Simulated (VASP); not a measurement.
Given:

```
CELL_PARAMETERS angstrom
      1.72282    -3.14966     0.00000
      1.72282     3.14966     0.00000
      0.00000     0.00000     5.55452
ATOMIC_POSITIONS crystal
  Tm 0.33333 0.66667 0.25000
  Tm 0.67239 0.33905 0.75000
```

Method: PBE GGA, VASP's PBE PAW potentials (set 64) (plane waves; VASP). Settings: 400 eV cut-off, 11×11×6 Γ-centred mesh, first-order Methfessel-Paxton smearing of 0.10 eV, potentials Tm_3.

The 4f electrons are frozen in the core of the lanthanide potential, so 4f levels, which can set the real gap, and their magnetism are missing.

Which forces act on the atoms, in eV/Å?

```tsv
atom	Fx	Fy	Fz
Tm1	0.029	-0.071	0.000
Tm2	-0.029	0.071	0.000
```

Give the stress tensor in GPa (positive for a compressed cell).

```
 2.50  -0.06   0.00
-0.06  -1.30   0.00
 0.00   0.00  -0.22
```
The pressure is its mean diagonal, 0.33 GPa.

The compound is Tm in the hcp structure. The cell was not relaxed at this level, atoms are displaced from their ideal sites.
